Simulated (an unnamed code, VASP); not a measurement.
## Cross-check of PbS between VASP and the unnamed code

Wanted: the spread between two codes on one cell, functional and k mesh. The cell is taken from a series of runs on this material, whose earlier steps may have relaxed, scaled, displaced or heated it; both programs get it as it stands.

Program: the unnamed code. Level of theory: plane waves, with VASP 6.6.1 beside it; HSE06, spin-orbit coupling. Results are calculated unless marked as measured.

## 1. The structure

The structure is cubic, space group Fm-3m (No. 225). Conventional cell: a = 5.936 Å, b = 5.936 Å, c = 5.936 Å, α = 90.00°, β = 90.00°, γ = 90.00°. Nearest to Pb lie 6 S at 2.97 Å. Nearest to S lie 6 Pb at 2.97 Å. Farther neighbours and most contacts between anions are not listed.

## 2. VASP: single point, HSE06, spin-orbit coupling

A single point takes one fixed geometry, so differences don't come from the geometry; what else differs is listed under the comparison.

Lines of VASP's logs that name or quote its potential files are left out.

The run reads the wave functions of an earlier VASP run, which isn't shown here.

Input file INCAR:

```
SYSTEM = PbS
PREC = Accurate
ENCUT = 400
EDIFF = 1E-06
NELM = 100
ISMEAR = 0
SIGMA = 0.01
LREAL = .FALSE.
ALGO = Normal
LHFCALC = .TRUE.
AEXX = 0.25
GGA = PE
HFSCREEN = 0.208
LASPH = .TRUE.
LNONCOLLINEAR = .TRUE.
MAGMOM = 0 0 0 0 0 0
NBANDS = 32
GGA_COMPAT = .FALSE.
LSORBIT = .TRUE.
PRECFOCK = Fast
LORBIT = 11
LWAVE = .FALSE.
LCHARG = .FALSE.
KPAR = 16
ISIF = 2
```

Input file POSCAR:

```
PbS
1.0
    0.0000000000      2.9680000000      2.9680000000
    2.9680000000      0.0000000000      2.9680000000
    2.9680000000      2.9680000000      0.0000000000
Pb S
1 1
Direct
    0.0000000000      0.0000000000      0.0000000000
    0.5000000000      0.5000000000      0.5000000000
```

Input file KPOINTS:

```
Automatic mesh
0
Gamma
8 8 8
0 0 0
```

The projector-augmented-wave data sets are Pb_d and S (PBE family, release 64).

Command:

```console
$ mpirun -np 16 vasp_ncl
```

Numbers of over 12 decimals in the logs are rounded to 6 here.

The log of the run:

```text
[banner, memory and clock lines left out]
running   16 mpi-ranks, on    1 nodes
 distrk:  each k-point on    1 cores,   16 groups
 distr:  one band on    1 cores,    1 groups

 POSCAR found type information on POSCAR PbS
 POSCAR found :  2 types and       2 ions
|                                                                             |
|           W    W    AA    RRRRR   N    N  II  N    N   GGGG   !!!           |
|           W    W   A  A   R    R  NN   N  II  NN   N  G    G  !!!           |
|           W    W  A    A  R    R  N N  N  II  N N  N  G       !!!           |
|           W WW W  AAAAAA  RRRRR   N  N N  II  N  N N  G  GGG   !            |
|           WW  WW  A    A  R   R   N   NN  II  N   NN  G    G                |
|           W    W  A    A  R    R  N    N  II  N    N   GGGG   !!!           |
|                                                                             |
|     For optimal performance we recommend to set                             |
|       NCORE = 2 up to number-of-cores-per-socket                            |
|     NCORE specifies how many cores store one orbital (NPAR=cpu/NCORE).      |
|     This setting can greatly improve the performance of VASP for DFT.       |
|     The default, NCORE=1 might be grossly inefficient on modern             |
|     multi-core architectures or massively parallel machines. Do your        |
|     Unfortunately you need to use the default for GW and RPA                |
|     calculations (for HF NCORE is supported but not extensively tested      |
|     yet).                                                                   |
|                                                                             |

 LDA part: xc-table for (Slater+PW92), standard interpolation
 found WAVECAR, reading the header
 POSCAR, INCAR and KPOINTS ok, starting setup
 FFT: planning ... GRIDC
 FFT: planning ... GRID_SOFT
 FFT: planning ... GRID
 reading WAVECAR
 the WAVECAR file was read successfully
 initial charge from wavefunction
 entering main loop
       N       E                     dE             d eps       ncg     rms          rms(c)
DAV:   1    -0.107405119763E+02   -0.10741E+02   -0.38285E-01  2120   0.747E+00    0.879E-01
DAV:   2    -0.107456646568E+02   -0.51527E-02   -0.32740E-02  2264   0.124E+00    0.546E-01
DAV:   3    -0.107447606731E+02    0.90398E-03   -0.35222E-03  2640   0.606E-01    0.336E-01
DAV:   4    -0.107446130809E+02    0.14759E-03   -0.46373E-04  2384   0.228E-01    0.200E-01
DAV:   5    -0.107445677520E+02    0.45329E-04   -0.54181E-05  2560   0.972E-02    0.110E-01
DAV:   6    -0.107445468983E+02    0.20854E-04   -0.14267E-05  2288   0.445E-02    0.544E-02
DAV:   7    -0.107445411285E+02    0.57698E-05   -0.58637E-06  1944   0.215E-02    0.251E-02
DAV:   8    -0.107445397502E+02    0.13783E-05   -0.16148E-06  1960   0.115E-02    0.127E-02
DAV:   9    -0.107445395628E+02    0.18743E-06   -0.52955E-07  1344   0.689E-03
   1 F= -.10744540E+02 E0= -.10744540E+02  d E =-.146435E-16  mag=     0.0000     0.0000     0.0000
```

From OUTCAR (step 2):

```text
ion  position               nearest neighbor table
   1  0.000  0.000  0.000-   2 2.97   2 2.97   2 2.97   2 2.97   2 2.97   2 2.97
   2  0.500  0.500  0.500-   1 2.97   1 2.97   1 2.97   1 2.97   1 2.97   1 2.97

  LATTYP: Found a face centered cubic cell.
 ALAT       =     5.9360000000

 Subroutine GETGRP returns: Found 48 space group operations
 (whereof 48 operations were pure point group operations)

The static configuration has the point symmetry O_h .

 Found     29 irreducible k-points:

   k-points           NKPTS =     29   k-points in BZ     NKDIM =    512   number of bands    NBANDS=     32

   dimension x,y,z NGX =    28 NGY =   28 NGZ =   28
   dimension x,y,z NGXF=    56 NGYF=   56 NGZF=   56

   ENCUT  =  400.0 eV  29.40 Ry    5.42 a.u.   6.84  6.84  6.84*2*pi/ulx,y,z

   NELECT =      20.0000    total number of electrons

 k-points in reciprocal lattice and weights: Automatic mesh
   0.00000000  0.00000000  0.00000000       0.002
   0.12500000  0.00000000  0.00000000       0.016
   0.25000000  0.00000000  0.00000000       0.016
   0.37500000  0.00000000  0.00000000       0.016
   0.50000000  0.00000000  0.00000000       0.008
   0.12500000  0.12500000  0.00000000       0.012
   0.25000000  0.12500000  0.00000000       0.047
   0.37500000  0.12500000  0.00000000       0.047
   0.50000000  0.12500000  0.00000000       0.047
[...]
-0.37500000  0.50000000  0.12500000       0.023
  -0.25000000  0.50000000  0.25000000       0.012

  exchange ACFDT corr.  =         0.00000000  see jH, gK, PRB 81, 115126

 average (electrostatic) potential at core
       1 -85.7716       2 -81.8982

 E-fermi :   5.5610

 k-point     1 :       0.0000    0.0000    0.0000
  band No.  band energies     occupation
    ...
     16       2.6697      1.00000
     17       3.0375      1.00000
     18       3.0375      1.00000
     19       3.0375      1.00000
     20       3.0375      1.00000
     21       9.9528      0.00000
     22       9.9528      0.00000
     23      12.2599      0.00000
     24      12.2599      0.00000
     25      12.2599      0.00000
    ...

 k-point     2 :       0.1250    0.0000    0.0000
  band No.  band energies     occupation
    ...
     16       2.8028      1.00000
     17       3.0740      1.00000
     18       3.0740      1.00000
     19       3.4037      1.00000
     20       3.4037      1.00000
     21       9.1970      0.00000
     22       9.1970      0.00000
     23      10.8305      0.00000
     24      10.8305      0.00000
     25      11.2386      0.00000
    ...

 k-point     3 :       0.2500    0.0000    0.0000
  band No.  band energies     occupation
    ...
     16       2.9957      1.00000
     17       3.1761      1.00000
     18       3.1761      1.00000
     19       4.1942      1.00000
     20       4.1942      1.00000
     21       7.8438      0.00000
     22       7.8438      0.00000
     23       9.1905      0.00000
     24       9.1905      0.00000
     25       9.8618      0.00000
    ...

  Total        0.1984815      0.1984815      0.1984815      0.0000000      0.0000000      0.0000000
  in kB        6.0814761      6.0814761      6.0814761      0.0000000      0.0000000      0.0000000
  external PRESSURE =       6.0814761 kB  Pullay stress =       0.0000000 kB

  energy-cutoff  :      400.00
  volume of cell :       52.29
      direct lattice vectors                 reciprocal lattice vectors
     0.000000000  2.968000000  2.968000000    -0.168463612  0.168463612  0.168463612
     2.968000000  0.000000000  2.968000000     0.168463612 -0.168463612  0.168463612
     2.968000000  2.968000000  0.000000000     0.168463612  0.168463612 -0.168463612

 POSITION                                       TOTAL-FORCE (eV/Angst)
 -----------------------------------------------------------------------------------
      0.00000      0.00000      0.00000        -0.000000      0.000000     -0.000000
      2.96800      2.96800      2.96800         0.000000     -0.000000      0.000000
 -----------------------------------------------------------------------------------
    total drift:                               -0.000000     -0.000000     -0.000000

  FREE ENERGIE OF THE ION-ELECTRON SYSTEM (eV)
  ---------------------------------------------------
  free  energy   TOTEN  =       -10.7445395628 eV

  energy  without entropy=      -10.7445395628  energy(sigma->0) =      -10.74453956

 Spin-Orbit-Coupling matrix elements
 Ion:    1  E_soc:     -0.7042247
 Ion:    2  E_soc:     -0.0038552

 total charge
# of ion       s       p       d       tot
------------------------------------------
    1        1.518   0.484   9.852  11.854
    2        1.344   2.351   0.000   3.695
--------------------------------------------------
tot          2.862   2.835   9.852  15.549

 magnetization (x)
# of ion       s       p       d       tot
------------------------------------------
    1        0.000   0.000  -0.000   0.000
    2        0.000   0.000   0.000   0.000
--------------------------------------------------
tot          0.000   0.000  -0.000   0.000

 magnetization (y)
# of ion       s       p       d       tot
------------------------------------------
    1        0.000  -0.000   0.000  -0.000
    2        0.000   0.000   0.000   0.000
--------------------------------------------------
tot          0.000  -0.000   0.000  -0.000

 magnetization (z)
# of ion       s       p       d       tot
------------------------------------------
    1        0.000   0.000  -0.000   0.000
    2       -0.000   0.000   0.000  -0.000
--------------------------------------------------
tot         -0.000   0.000  -0.000  -0.000

[... 3 further parts left out ...]
```

VASP adds spin-orbit coupling inside the spheres on scalar-relativistic partial waves, which describe the 6p1/2 states imperfectly, so such gaps can be off by a tenth of an eV or more.

(Part 1 of 2 ends here.)

[Lines on the potential files, build, host, timing and source positions are cut from VASP's logs without a mark.]

[Logs are printed without paths, hosts, clocks, repeated set-up lines and the standing remarks that a program may print on its own settings, such as how far it seeks lower states.]

[Hosts, paths, dates, database ids (printed as entryN), source tags and the programs' standing remarks are cut or masked in the printed files.]

[VASP runs that did not converge can be left out without a line of their own.]
